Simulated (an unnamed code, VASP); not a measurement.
## TaS2 (armchair TaS2 ribbon N=5 bare edges) in two plane-wave programs

Aim: how closely do two programs agree when they are given the same cell, functional and k mesh? Of the first pair: The structure shown is the start of the unnamed-code relaxation below; VASP solves that cell, so the two are compared at the walk's first step.

Calculated with the unnamed code; plane waves, with VASP 6.6.1 beside it; PBE.

## (1) The structure

The cell holds 15 atoms: 5 Ta and 10 S. Its edges and angles: a = 13.680 Å, b = 10.140 Å, c = 5.785 Å, α = 90.0°, β = 90.0°, γ = 90.0°. Vacuum lies along a and b. The structure's axis is c.

## (2) the unnamed code: relaxation, PBE

The unnamed code runs on its default PAW (the set named soft_2) files.

The two programs are compared at the cell with which this relaxation starts, whose forces are those of its first step.

input.yaml

```yaml
crystal:
  lattice:
    - [13.68, 0.0, 0.0]
    - [0.0, 10.14, 0.0]
    - [0.0, 0.0, 5.7850496973]
  atoms:
    - { symbol: Ta, position: [0.255847953, 0.5, 0.0], spin: 0.3 }
    - { symbol: Ta, position: [0.5, 0.5, 0.0] }
    - { symbol: Ta, position: [0.744152047, 0.5, 0.0], spin: 0.3 }
    - { symbol: S, position: [0.255847953, 0.654832347, 0.333333333] }
    - { symbol: S, position: [0.255847953, 0.345167653, 0.333333333] }
    - { symbol: S, position: [0.5, 0.654832347, 0.333333333] }
    - { symbol: S, position: [0.5, 0.345167653, 0.333333333] }
    - { symbol: S, position: [0.744152047, 0.654832347, 0.333333333] }
    - { symbol: S, position: [0.744152047, 0.345167653, 0.333333333] }
    - { symbol: Ta, position: [0.377923977, 0.5, 0.5] }
    - { symbol: Ta, position: [0.622076023, 0.5, 0.5] }
    - { symbol: S, position: [0.377923977, 0.654832347, 0.833333333] }
    - { symbol: S, position: [0.377923977, 0.345167653, 0.833333333] }
    - { symbol: S, position: [0.622076023, 0.654832347, 0.833333333] }
    - { symbol: S, position: [0.622076023, 0.345167653, 0.833333333] }
magnetization:
  spin_polarized: true
kpoints:
  mp_grid: { grid: [1, 1, 14] }
scf:
  occupations: { method: fermi_dirac, width: 0.05 }
hamiltonian:
  xc: pbe
relax:
  cell: { fix: [a, b, alpha, beta, gamma] }
  max_steps: 60
```

On the command line:

```
dft run input.yaml --threads 4 --pin off --max-ram 16384MiB --backend cpu --events-out ev --progress --plain --runs-dir out
```

Numbers of over 12 decimals in the logs are rounded to 6 here.

The program printed:

```text
Engine: dft, aarch64-unknown-linux-gnu
Pseudopotentials: kind: paw
Pseudopotential: Ta, paw, valence charge 13, recommended cutoff 420 eV (normal), Ta.paw
Pseudopotential: S, paw, valence charge 6, recommended cutoff 420 eV (normal), S.paw
Functional definition: PBE
  parameter kappa = 0.804
  parameter beta = 0.066725
  exchange = pbe_x(kappa = kappa, mu = beta*pi^2/3)
  correlation = pbe_c(beta = beta)
Crystal: 15 atoms, lattice volume = 802.474 Å³
Basis set: ecut = 420 eV, 15683 PW (Γ), exchange–correlation on 192×144×80 points (8 copies of the dense FFT grid, shifted against one another)
Bands: 78, of which v1, the nominal top of the filled ones, is band 63 counted from 1 (62 counted from 0)
Symmetry: 4 space group operations
Space group: Pmm2 (ITA 25), of the structure as read, at distance tolerance 9.3e-5 Å
Magnetic group: BNS 25.57 (UNI 155), of the structure as read, at distance tolerance 9.3e-5 Å
k-points: 8 of 14 (time reversal used)
Non-local potential: Ta, projectors of the file, l = 0: 3, l = 1: 2, l = 2: 2, l = 3: 1
Non-local potential: S, projectors of the file, l = 0: 2, l = 1: 2, l = 2: 2
PAW form: soft (Blöchl's): semilocal exchange-correlation on the pseudo side does not see the compensation charge
PAW one-centre angular grid: Ta, 590 points (default); XC on 64 Gauss nodes
PAW one-centre angular grid: S, 110 points (default); XC on 64 Gauss nodes
Initial density: superposition of atomic densities (neutral atoms: chi_scale 0, normalization atom)
Starting moments: Σ|m| = 0.6 μB on 2 of 15 sites
Initial wavefunctions: pseudopotential atomic-orbital guess
Functional: x = pbe(κ = 0.804, μ = 0.219515), c = pbe(β = 0.066725)
SCF iter   1: F=—  HF=-58696.530188 eV  |F-HF|=—  |Δ(HF+E_count)|=         —  Δρ=1.88e-2 (↑1.88e-2 ↓1.78e-2)  dr2=2.78e1  dr2_m=1.17e-2  M=0.144 μB ∫|m|=0.331 μB  β_m=0.30  ethr=3.10e-3  ⟨swp⟩=9.0  Hψ=5654  notcnv=0  defer=3
Mixer restart at iter 1: flushing history
preconditioner: auto → LDOS  [metal: Δε(μ)=0.057 eV  Ē_g=7.892 eV  σ=0.050 eV  W_gap=0.27  n_scr=108 (ndim 8)  ℏωp=12.1 eV  f_vac=0.514  D(μ)=4.50/eV (n_scr^D=10)]
spin=Collinear: LDOS preconditioning applied to the charge; magnetization (m = ρ↑ − ρ↓) channel mixes plain (no charge-response kernel on spin).
SCF iter   2: F=—  HF=-58691.341927 eV  |F-HF|=—  |Δ(HF+E_count)|=    5.19e0  Δρ=9.98e-3 (↑9.98e-3 ↓9.64e-3)  dr2=5.40e0  dr2_m=4.78e-3  M=0.158 μB ∫|m|=0.358 μB  β_m=0.41  ethr=3.10e-3  ⟨swp⟩=3.7  Hψ=2401  notcnv=0  defer=112
SCF iter   3: F=—  HF=-58690.282273 eV  |F-HF|=—  |Δ(HF+E_count)|=    1.06e0  Δρ=4.23e-3 (↑4.19e-3 ↓4.23e-3)  dr2=3.86e-1  dr2_m=1.50e-3  M=0.111 μB ∫|m|=0.358 μB  β_m=0.58  ethr=3.10e-3  ⟨swp⟩=3.0  Hψ=2013  notcnv=0  defer=112
SCF iter   4: F=—  HF=-58690.370004 eV  |F-HF|=—  |Δ(HF+E_count)|=   8.77e-2  Δρ=1.55e-3 (↑1.55e-3 ↓1.37e-3)  dr2=1.23e-1  dr2_m=4.54e-4  M=0.064 μB ∫|m|=0.301 μB  β_m=0.60  ethr=3.09e-4  ⟨swp⟩=5.0  Hψ=2808  notcnv=0  defer=44
SCF iter   5: F=—  HF=-58690.361835 eV  |F-HF|=—  |Δ(HF+E_count)|=         —  Δρ=4.21e-4 (↑4.21e-4 ↓3.84e-4)  dr2=3.57e-3  dr2_m=4.11e-4  M=0.021 μB ∫|m|=0.237 μB  β_m=0.60  ethr=9.84e-5  ⟨swp⟩=2.1  Hψ=1803  notcnv=0  defer=44
SCF iter   6: F=—  HF=-58690.362502 eV  |F-HF|=—  |Δ(HF+E_count)|=   6.68e-4  Δρ=2.22e-4 (↑1.90e-4 ↓2.22e-4)  dr2=8.69e-4  dr2_m=1.46e-4  M=0.010 μB ∫|m|=0.213 μB  β_m=0.77  ethr=2.86e-6  ⟨swp⟩=2.0  Hψ=1911  notcnv=0  defer=44
SCF iter   7: F=—  HF=-58690.362825 eV  |F-HF|=—  |Δ(HF+E_count)|=   3.23e-4  Δρ=8.66e-5 (↑8.66e-5 ↓8.60e-5)  dr2=3.28e-4  dr2_m=3.21e-5  M=-0.000 μB ∫|m|=0.182 μB  β_m=0.73  ethr=6.95e-7  ⟨swp⟩=2.0  Hψ=1793  notcnv=0  defer=44
SCF iter   8: F=—  HF=-58690.362845 eV  |F-HF|=—  |Δ(HF+E_count)|=   2.04e-5  Δρ=6.73e-5 (↑6.73e-5 ↓3.42e-5)  dr2=4.84e-5  dr2_m=1.50e-5  M=-0.005 μB ∫|m|=0.165 μB  β_m=0.87  ethr=2.62e-7  ⟨swp⟩=2.0  Hψ=1777  notcnv=0  defer=44
SCF iter   9: F=—  HF=-58690.362900 eV  |F-HF|=—  |Δ(HF+E_count)|=   5.51e-5  Δρ=4.02e-5 (↑4.02e-5 ↓3.09e-5)  dr2=1.40e-5  dr2_m=8.25e-6  M=-0.008 μB ∫|m|=0.143 μB  β_m=0.93  ethr=3.87e-8  ⟨swp⟩=2.5  Hψ=2213  notcnv=0  defer=44
[...]
SCF iter   6: F=—  HF=-58692.737154 eV  |F-HF|=—  |Δ(HF+E_count)|=   1.39e-7  Δρ=1.35e-6 (↑1.35e-6 ↓1.34e-6)  dr2=8.57e-8  dr2_m=4.36e-12  M=-0.000 μB ∫|m|=0.000 μB  β_m=0.67  ethr=4.75e-10  ⟨swp⟩=2.2  Hψ=1724  notcnv=0
SCF iter   7: F=-58692.737154 eV  HF=-58692.737154 eV  |F-HF|=9.97e-10  |Δ(HF+E_count)|=   5.11e-9  Δρ=6.05e-7 (↑6.05e-7 ↓6.03e-7)  dr2=1.27e-8  dr2_m=6.77e-13  M=-0.000 μB ∫|m|=0.000 μB  ethr=2.44e-11  ⟨swp⟩=3.0  Hψ=4760  notcnv=0
the starting moments were not kept: the SCF closed with an absolute magnetisation of 7.9e-6 μB, where they sum to 0.6 μB in size (2 sites). That is at most 0.1 of that sum. Measured as dr2_m measures the in/out step, that magnetisation stands 2.2e-12 eV from none, at or under the dr2_threshold of 3.1e-8 eV: it is no larger than a step whose dr2_m would equal this threshold.
SCF 7 converged in 7 iterations: F = -58692.737154 eV  dr2 = 1.27e-8
[...]
SCF iter   4: F=—  HF=-58692.737167 eV  |F-HF|=—  |Δ(HF+E_count)|=   6.69e-6  Δρ=3.11e-7 (↑3.11e-7 ↓3.10e-7)  dr2=2.07e-9  dr2_m=1.34e-13  M=-0.000 μB ∫|m|=0.000 μB  β_m=0.71  ethr=8.13e-12  ⟨swp⟩=3.2  Hψ=2468  notcnv=0
SCF iter   5: F=—  HF=-58692.737167 eV  |F-HF|=—  |Δ(HF+E_count)|=   4.69e-7  Δρ=2.93e-7 (↑2.93e-7 ↓2.93e-7)  dr2=2.52e-9  dr2_m=5.81e-14  M=-0.000 μB ∫|m|=0.000 μB  β_m=0.81  ethr=1.66e-12  ⟨swp⟩=3.0  Hψ=2680  notcnv=0
SCF iter   6: F=—  HF=-58692.737167 eV  |F-HF|=—  |Δ(HF+E_count)|=   1.66e-8  Δρ=1.66e-7 (↑1.66e-7 ↓1.66e-7)  dr2=9.58e-10  dr2_m=2.91e-14  M=-0.000 μB ∫|m|=0.000 μB  β_m=0.90  ethr=1.66e-12  ⟨swp⟩=2.0  Hψ=1752  notcnv=0
SCF iter   7: F=-58692.737167 eV  HF=-58692.737167 eV  |F-HF|=8.22e-10  |Δ(HF+E_count)|=   4.63e-8  Δρ=6.64e-8 (↑6.63e-8 ↓6.64e-8)  dr2=1.34e-10  dr2_m=1.53e-14  M=-0.000 μB ∫|m|=0.000 μB  ethr=1.00e-12  ⟨swp⟩=3.0  Hψ=4788  notcnv=0
the starting moments were not kept: the SCF closed with an absolute magnetisation of 1.8e-6 μB, where they sum to 0.6 μB in size (2 sites). That is at most 0.1 of that sum. Measured as dr2_m measures the in/out step, that magnetisation stands 1.2e-13 eV from none, at or under the dr2_threshold of 1.5e-10 eV: it is no larger than a step whose dr2_m would equal this threshold.
SCF 8 converged in 7 iterations: F = -58692.737167 eV  dr2 = 1.34e-10
relax step   8: F+E_penalty+E_count = -58692.73716743 eV  Δ(F+E_penalty+E_count) = -1.343e-5 eV  max|allowed force component| = 8.986e-3 eV/Å  Δτ_max = 0.0000 Å  P = +0.019 GPa  Ω = 802.667 Å³  fix = [a, b, alpha, beta, gamma]  reactions: a +0.005, b +0.061 GPa  stress off target by 8.87e-3 GPa on what of the cell is left free  SCF on the basis re-selected at this cell (its energy is not comparable with the rows above)  (7 SCF iters)
basis re-selected at this cell: Δ(F+E_penalty+E_count) = -1.343e-5 eV, ΔP = +0.001 GPa vs the last step (what re-selecting the basis moved, of the pressure what is left beyond the Pulay correction that the steps carried, after the strain that the cell walked since its last selection, with what the two solves' SCF thresholds leave and, on support functions, any second-order correction that the steps lacked; it is no m [...]
SCF converged after 7 iterations
Magnetization: -0.0000 μB (62.5000 up, 62.5000 down)
Absolute magnetization: 0.0000 μB (∫|ρ↑−ρ↓|, with the PAW one-centre terms)
Spin contamination: 0.0000 ħ² per cell (⟨S²⟩ above its minimum at these occupations)
Per-site moments (μB) at R_I (Å): [(-4.880845656748965e-8, 0.952119), (-1.1254783655199616e-7, 1.008357), (-4.8808456620504106e-8, 0.952119), (-2.4360082447203066e-8, 0.952119), (-2.4360082333334385e-8, 0.952119), (1.638001882144605e-8, 1.008357), (1.6380018829976034e-8, 1.008357), (-2.436008244042494e-8, 0.952119), (-2.436008233512449e-8, 0.952119), (-2.1090966632903078e-7, 1.018507), (-2.1090966630971263e-7, 1.018507), (-9.441304828248987e-9, 1.021044), (-9.441304737558678e-9, 1.021044), (-9.441304783202092e-9, 1.021044), (-9.441304746707001e-9, 1.021044)]
Free energy (F): -58692.737167 eV
Harris-Foulkes:  -58692.737167 eV  (|F-HF|=8.22e-10)
Internal energy: -58692.693755 eV  (E = F + TS)
E sigma→0 (E₀):  -58692.715461 eV
Entropy (-TS):   -0.043412 eV (-2.894 meV/atom)
Fermi energy:    0.133349 eV
--- Per-component energies (eV) ---
  E_band       = -2139.844524
  E_kinetic    = 2888.415697
  E_local      = -28265.429406  (includes V_loc(G=0)·N_el)
  E_nonlocal   = 357.540783
  E_hartree    = 12690.385725
  E_xc         = -2058.426826
  E_vxc        = -1887.234406  (∫ρ·V_xc dr)
  E_paw        = -47985.518657  (= ΣΔE_a)
  E_vpaw       = -613.910164  (= ΣTr[D̂ρ^β])
  E_aug_tail   = 0.000784  (compensation charges beyond the density's cutoff)
  E_ewald      = 3680.338144
  E_smearing   = -0.043412  (= −TS)
  E_closure    = -0.000000  (closes the sum)
  Σ components = -58692.737167   (vs F -58692.737167, Δ=0.00e0)
--- Forces (eV/Å), atoms counted from 1 ---
  atom   1  Ta     0.00584599     0.00000000    -0.00354437
  atom   2  Ta    -0.00000000    -0.00000000     0.00179031
  atom   3  Ta    -0.00584599     0.00000000    -0.00354437
  atom   4  S     -0.00650794    -0.00003912     0.00009760
  atom   5  S     -0.00650794     0.00003912     0.00009760
  atom   6  S     -0.00000000    -0.00496021     0.00161139
  atom   7  S      0.00000000     0.00496021     0.00161139
  atom   8  S      0.00650794    -0.00003912     0.00009760
  atom   9  S      0.00650794     0.00003912     0.00009760
  atom  10  Ta     0.00898615    -0.00000000     0.00838401
  atom  11  Ta    -0.00898615    -0.00000000     0.00838401
  atom  12  S     -0.00002895    -0.00179106    -0.00377228
  atom  13  S     -0.00002895     0.00179106    -0.00377228
  atom  14  S      0.00002895    -0.00179106    -0.00377228
  atom  15  S      0.00002895     0.00179106    -0.00377228
  max |Σ_I F_I| component: 6.39e-6 eV/Å
--- Stress (GPa, compression-positive) ---
        0.005104       0.000000      -0.000000
        0.000000       0.061276       0.000000
       -0.000000       0.000000      -0.008872
  P = ⅓ Tr σ = 0.0192 GPa (0.192 kbar)
--- Relaxed structure (7 steps of the walk, 7 accepted, 1 SCFs on fresh bases) ---
  F+E_penalty+E_count = -58692.73716743 eV   max|allowed force component| = 8.986e-3 eV/Å   (the final SCF, on the basis selected at the relaxed cell)
  cell:  # Å, volume = 802.6674 Å³
    - [13.68, 0, 0]
    - [0, 10.14, 0]
    - [0, 0, 5.786441]
  atoms:
    - { symbol: Ta, position: [0.276635, 0.5, 0.057213] }
    - { symbol: Ta, position: [0.500000, 0.5, 0.00741868] }
    - { symbol: Ta, position: [0.723365, 0.5, 0.057213] }
    - { symbol: S, position: [0.260284, 0.668919, 0.321787] }
    - { symbol: S, position: [0.260284, 0.331081, 0.321787] }
    - { symbol: S, position: [0.500000, 0.654132, 0.332249] }
    - { symbol: S, position: [0.500000, 0.345868, 0.332249] }
    - { symbol: S, position: [0.739716, 0.668919, 0.321787] }
    - { symbol: S, position: [0.739716, 0.331081, 0.321787] }
    - { symbol: Ta, position: [0.376225, 0.5, 0.485541] }
    - { symbol: Ta, position: [0.623775, 0.5, 0.485541] }
    - { symbol: S, position: [0.375513, 0.654293, 0.822189] }
    - { symbol: S, position: [0.375513, 0.345707, 0.822189] }
    - { symbol: S, position: [0.624487, 0.654293, 0.822189] }
    - { symbol: S, position: [0.624487, 0.345707, 0.822189] }
```

It took 3.6 min on 4 threads of Arm Neoverse V2, shared host; peak memory 1.9 GiB.

In the SCF lines HF is the Harris–Foulkes energy and dr2 the Hartree energy of the density residual, in eV; the loop may stop once dr2 is under the threshold and the program's other checks hold. Hψ counts applications of the Hamiltonian.

(Continued in part 2 of 2.)

[Lines on the potential files, build, host, timing and source positions are cut from VASP's logs without a mark.]

[Logs are printed without paths, hosts, clocks, repeated set-up lines and the standing remarks that a program may print on its own settings, such as how far it seeks lower states.]

[Hosts, paths, dates, database ids (printed as entryN), source tags and the programs' standing remarks are cut or masked in the printed files.]

[VASP runs that did not converge can be left out without a line of their own.]
